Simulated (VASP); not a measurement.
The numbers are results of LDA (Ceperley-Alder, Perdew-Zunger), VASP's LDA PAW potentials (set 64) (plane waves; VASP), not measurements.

A VASP calculation is set up with these files.

**INCAR**
```
# general
SYSTEM  = MnSb
PREC    = Accurate
ENCUT   = 500   # plane-wave cut-off (eV)
LREAL   = .FALSE.   # projection in real space or not
LASPH   = .TRUE.

# electronic loop
EDIFF   = 1E-6   # SCF stop (eV)
NELM    = 100
ALGO    = Normal   # blocked Davidson
LMAXMIX = 4

# smearing
ISMEAR  = 1   # Methfessel-Paxton
SIGMA   = 0.1   # width (eV)

# spin
ISPIN   = 2   # spin-polarised
MAGMOM  = 2*2.1 2*-0.1

# ions
IBRION  = 2   # conjugate gradients
NSW     = 40
ISIF    = 3   # ions, shape and volume
EDIFFG  = -0.02   # ionic stop
PSTRESS = 300   # kbar

# output
LWAVE   = .FALSE.
LCHARG  = .FALSE.
LORBIT  = 10
```

POSCAR:
```
MnSb
1
    1.9406769150    -3.3613511909     0.0000000000
    1.9406769150     3.3613511909     0.0000000000
    0.0000000000     0.0000000000     4.6016737044
Mn Sb
2 2
Direct
  0.0000000000   0.0000000000   0.5000000000
  0.0000000000   0.0000000000   0.0000000000
  0.3333330000   0.6666670000   0.2500000000
  0.6666670000   0.3333330000   0.7500000000
```

### KPOINTS
```
Automatic mesh
0
Gamma
9 9 7
0 0 0
```

POTCAR, in this order: Mn_pv Sb (LDA.64 set). Program: vasp_std.

What VASP printed:

**OSZICAR**
```
...
DAV:   2    -0.131662194022E+02   -0.34858E+03   -0.33931E+03  4784   0.434E+02
DAV:   3    -0.301923620984E+02   -0.17026E+02   -0.16564E+02  5640   0.109E+02
DAV:   4    -0.305279245239E+02   -0.33556E+00   -0.33512E+00  5056   0.156E+01
DAV:   5    -0.305362085474E+02   -0.82840E-02   -0.82836E-02  5672   0.259E+00    0.214E+01
DAV:   6    -0.313560816851E+02   -0.81987E+00   -0.26580E+01  4992   0.545E+01    0.136E+01
DAV:   7    -0.293577929667E+02    0.19983E+01   -0.14609E+01  4968   0.389E+01    0.758E+00
DAV:   8    -0.291574526011E+02    0.20034E+00   -0.10105E+00  4888   0.906E+00    0.204E+00
DAV:   9    -0.291525820229E+02    0.48706E-02   -0.53886E-02  5368   0.202E+00    0.800E-01
DAV:  10    -0.291526690794E+02   -0.87056E-04   -0.27164E-03  5296   0.427E-01    0.461E-01
DAV:  11    -0.291527360365E+02   -0.66957E-04   -0.17679E-03  5288   0.345E-01    0.163E-01
DAV:  12    -0.291528931193E+02   -0.15708E-03   -0.34446E-04  5176   0.178E-01    0.728E-02
DAV:  13    -0.291529227014E+02   -0.29582E-04   -0.36192E-05  5344   0.446E-02    0.352E-02
DAV:  14    -0.291529341400E+02   -0.11439E-04   -0.10471E-05  5240   0.271E-02    0.202E-02
DAV:  15    -0.291529400898E+02   -0.59498E-05   -0.16326E-05  5016   0.375E-02    0.577E-03
DAV:  16    -0.291529402120E+02   -0.12221E-06   -0.98704E-07  2568   0.795E-03
   1 F= -.17911457E+02 E0= -.17911602E+02  d E =-.179115E+02  mag=     0.0009
       N       E                     dE             d eps       ncg     rms          rms(c)
DAV:   1    -0.407443051946E+02   -0.11591E+02   -0.18977E+02  4928   0.170E+02    0.416E+01
DAV:   2    -0.383259808316E+02    0.24183E+01   -0.17553E+02  4864   0.146E+02    0.299E+01
DAV:   3    -0.280051315604E+02    0.10321E+02   -0.97300E+01  4816   0.962E+01    0.119E+01
DAV:   4    -0.274531076684E+02    0.55202E+00   -0.38052E+00  4768   0.149E+01    0.617E+00
DAV:   5    -0.272859433210E+02    0.16716E+00   -0.23053E-01  5248   0.448E+00    0.454E+00
DAV:   6    -0.271789281995E+02    0.10702E+00   -0.34274E-01  4896   0.561E+00    0.195E+00
DAV:   7    -0.271781998196E+02    0.72838E-03   -0.12774E-02  4800   0.129E+00    0.122E+00
DAV:   8    -0.271779599227E+02    0.23990E-03   -0.81691E-04  5440   0.228E-01    0.339E-01
DAV:   9    -0.271778369347E+02    0.12299E-03   -0.48509E-04  5104   0.247E-01    0.585E-02
DAV:  10    -0.271778381612E+02   -0.12265E-05   -0.35594E-05  5168   0.391E-02    0.341E-02
DAV:  11    -0.271778379490E+02    0.21214E-06   -0.90588E-07  2752   0.101E-02
   2 F= -.17392569E+02 E0= -.17392411E+02  d E =0.518888E+00  mag=     0.0000
       N       E                     dE             d eps       ncg     rms          rms(c)
DAV:   1    -0.385686558276E+02   -0.11391E+02   -0.11388E+02  4736   0.146E+02    0.321E+01
DAV:   2    -0.503554707423E+02   -0.11787E+02   -0.33435E+02  5584   0.161E+02    0.378E+01
DAV:   3    -0.292157793789E+02    0.21140E+02   -0.76299E+01  4976   0.791E+01    0.785E+00
DAV:   4    -0.289435645735E+02    0.27221E+00   -0.33174E+00  5312   0.132E+01    0.517E+00
DAV:   5    -0.288584415197E+02    0.85123E-01   -0.14495E-01  4976   0.232E+00    0.213E+00
DAV:   6    -0.288344403728E+02    0.24001E-01   -0.39280E-02  5536   0.169E+00    0.940E-01
DAV:   7    -0.288340824742E+02    0.35790E-03   -0.36704E-03  4992   0.433E-01    0.418E-01
DAV:   8    -0.288335846702E+02    0.49780E-03   -0.14348E-03  5216   0.409E-01    0.123E-01
DAV:   9    -0.288335712475E+02    0.13423E-04   -0.17780E-04  5472   0.105E-01    0.345E-02
DAV:  10    -0.288335710714E+02    0.17609E-06   -0.79947E-06  4608   0.255E-02
   3 F= -.17981230E+02 E0= -.17981309E+02  d E =-.697732E-01  mag=    -0.0000
       N       E                     dE             d eps       ncg     rms          rms(c)
DAV:   1    -0.288187403597E+02    0.14831E-01   -0.25205E-02  4800   0.205E+00    0.445E-01
DAV:   2    -0.288195657293E+02   -0.82537E-03   -0.33330E-02  4880   0.200E+00    0.447E-01
DAV:   3    -0.288168014435E+02    0.27643E-02   -0.10513E-02  4880   0.115E+00    0.584E-02
DAV:   4    -0.288167753263E+02    0.26117E-04   -0.42427E-04  4736   0.105E-01    0.251E-02
DAV:   5    -0.288167675075E+02    0.78189E-05   -0.21348E-05  5184   0.453E-02    0.149E-02
DAV:   6    -0.288167672306E+02    0.27684E-06   -0.22661E-06  3792   0.132E-02
   4 F= -.17981359E+02 E0= -.17981433E+02  d E =-.699023E-01  mag=     0.0000
       N       E                     dE             d eps       ncg     rms          rms(c)
DAV:   1    -0.288091623072E+02    0.76052E-02   -0.56436E-03  4784   0.972E-01    0.211E-01
DAV:   2    -0.288093507025E+02   -0.18840E-03   -0.75528E-03  4880   0.952E-01    0.213E-01
DAV:   3    -0.288087255483E+02    0.62515E-03   -0.23700E-03  4880   0.545E-01    0.274E-02
DAV:   4    -0.288087199890E+02    0.55593E-05   -0.95214E-05  4736   0.492E-02    0.121E-02
DAV:   5    -0.288087181032E+02    0.18858E-05   -0.52685E-06  4960   0.229E-02    0.687E-03
DAV:   6    -0.288087180520E+02    0.51243E-07   -0.49990E-07  2352   0.653E-03
   5 F= -.17981330E+02 E0= -.17981402E+02  d E =-.698733E-01  mag=    -0.0000
       N       E                     dE             d eps       ncg     rms          rms(c)
DAV:   1    -0.288103652703E+02   -0.16472E-02   -0.77362E-02  4864   0.232E+00    0.415E-01
DAV:   2    -0.288082577341E+02    0.21075E-02   -0.99492E-03  5104   0.104E+00    0.265E-01
DAV:   3    -0.288076548828E+02    0.60285E-03   -0.47424E-03  5024   0.778E-01    0.136E-01
DAV:   4    -0.288073551607E+02    0.29972E-03   -0.82333E-04  5104   0.272E-01    0.227E-02
DAV:   5    -0.288073459904E+02    0.91703E-05   -0.53971E-05  4864   0.609E-02    0.112E-02
DAV:   6    -0.288073443977E+02    0.15928E-05   -0.26574E-06  4112   0.152E-02    0.731E-03
DAV:   7    -0.288073443217E+02    0.76000E-07   -0.80411E-07  2320   0.958E-03
   6 F= -.17981802E+02 E0= -.17981876E+02  d E =-.472023E-03  mag=    -0.0000
       N       E                     dE             d eps       ncg     rms          rms(c)
DAV:   1    -0.288070791964E+02    0.26520E-03   -0.91977E-03  4864   0.802E-01    0.143E-01
DAV:   2    -0.288068304359E+02    0.24876E-03   -0.11934E-03  5104   0.362E-01    0.920E-02
DAV:   3    -0.288067569415E+02    0.73494E-04   -0.56630E-04  5024   0.269E-01    0.467E-02
DAV:   4    -0.288067212785E+02    0.35663E-04   -0.97236E-05  5104   0.931E-02    0.798E-03
DAV:   5    -0.288067201769E+02    0.11016E-05   -0.64246E-06  4624   0.211E-02    0.394E-03
DAV:   6    -0.288067200080E+02    0.16897E-06   -0.30719E-07  2352   0.563E-03
   7 F= -.17981835E+02 E0= -.17981904E+02  d E =-.504899E-03  mag=     0.0000
       N       E                     dE             d eps       ncg     rms          rms(c)
DAV:   1    -0.288401415620E+02   -0.33421E-01   -0.70281E-02  4784   0.343E+00    0.734E-01
DAV:   2    -0.288424842223E+02   -0.23427E-02   -0.92586E-02  4896   0.333E+00    0.745E-01
DAV:   3    -0.288348044948E+02    0.76797E-02   -0.28810E-02  4880   0.190E+00    0.931E-02
DAV:   4    -0.288347415430E+02    0.62952E-04   -0.11812E-03  4768   0.170E-01    0.446E-02
DAV:   5    -0.288347154949E+02    0.26048E-04   -0.80257E-05  5168   0.907E-02    0.227E-02
DAV:   6    -0.288347152797E+02    0.21519E-06   -0.67068E-06  4896   0.251E-02
   8 F= -.17981698E+02 E0= -.17981774E+02  d E =0.137467E-03  mag=    -0.0000
       N       E                     dE             d eps       ncg     rms          rms(c)
DAV:   1    -0.288163888072E+02    0.18327E-01   -0.42190E-02  4800   0.265E+00    0.566E-01
DAV:   2    -0.288176890237E+02   -0.13002E-02   -0.54004E-02  4880   0.255E+00    0.570E-01
DAV:   3    -0.288132264353E+02    0.44626E-02   -0.17019E-02  4880   0.146E+00    0.732E-02
DAV:   4    -0.288131813303E+02    0.45105E-04   -0.67909E-04  4720   0.135E-01    0.312E-02
DAV:   5    -0.288131700679E+02    0.11262E-04   -0.32003E-05  5184   0.556E-02    0.194E-02
DAV:   6    -0.288131696285E+02    0.43940E-06   -0.35203E-06  4032   0.170E-02
   9 F= -.17981867E+02 E0= -.17981938E+02  d E =-.320035E-04  mag=     0.0000
```

File OUTCAR:
```
------------------------ aborting loop because EDIFF is reached ----------------------------------------
  FORCE on cell =-STRESS in cart. coord.  units (eV):
  Direction    XX          YY          ZZ          XY          YZ          ZX
  --------------------------------------------------------------------------------------
  Total       10.8117483     10.8117499     10.8194399      0.0000000      0.0000000      0.0000000
  in kB      299.4583995    299.4584440    299.6714356      0.0000000      0.0000000      0.0000000
  external PRESSURE =      -0.4705736 kB  Pullay stress =     300.0000000 kB
  volume of cell :       57.85
      direct lattice vectors                 reciprocal lattice vectors
     1.913522937 -3.314319195 -0.000000000     0.261298148 -0.150860545  0.000000000
     1.913522937  3.314319195  0.000000000     0.261298148  0.150860545 -0.000000000
    -0.000000000  0.000000000  4.560495288    -0.000000000 -0.000000000  0.219274429
 POSITION                                       TOTAL-FORCE (eV/Angst)
 -----------------------------------------------------------------------------------
     -0.00000      0.00000      2.28025        -0.000000      0.000000     -0.000000
      0.00000     -0.00000      0.00000        -0.000000     -0.000000     -0.000000
      1.91352      1.10478      1.14012        -0.000000     -0.000000     -0.000000
      1.91352     -1.10478      3.42037         0.000000      0.000000      0.000000
 -----------------------------------------------------------------------------------
    total drift:                                0.000000      0.000000      0.000000
  FREE ENERGIE OF THE ION-ELECTRON SYSTEM (eV)
  ---------------------------------------------------
  free  energy   TOTEN  =       -28.8131696285 eV

  energy  without entropy=      -28.8133816122  energy(sigma->0) =      -28.81324029
  enthalpy is  TOTEN    =       -17.9818671606 eV   P V=       10.8313024679

 total charge

# of ion       s       p       d       tot
------------------------------------------
    1        0.392   6.422   5.482  12.296
    2        0.392   6.422   5.482  12.296
    3        1.121   1.432   0.133   2.687
    4        1.121   1.432   0.133   2.687
--------------------------------------------------
tot          3.028  15.709  11.229  29.966

 magnetization (x)

# of ion       s       p       d       tot
------------------------------------------
    1        0.000   0.000   0.000   0.000
    2        0.000   0.000   0.000   0.000
    3       -0.000  -0.000  -0.000  -0.000
    4       -0.000  -0.000  -0.000  -0.000
--------------------------------------------------
tot          0.000  -0.000   0.000   0.000

 reached required accuracy - stopping structural energy minimisation
```
(Selected blocks of OUTCAR.)

File CONTCAR:
```
MnSb
   1.00000000000000
     1.9135229371256397   -3.3143191949649529   -0.0000000000000000
     1.9135229371256397    3.3143191949649529    0.0000000000000000
    -0.0000000000000000    0.0000000000000000    4.5604952881653773
  Mn              Sb
     2     2
Direct
     0.0000000000000000    0.0000000000000000    0.5000000000000000
     0.0000000000000000    0.0000000000000000    0.0000000000000000
     0.3333330000000032    0.6666669999999968    0.2500000000000000
     0.6666669999999968    0.3333330000000032    0.7500000000000000
```

Energy and stress use the plane-wave basis of the starting cell.

The compound is MnSb in the NiAs type structure. This run relaxes it under an external pressure of 30 GPa. Symmetry was kept, so distortions that lower it aren't found.
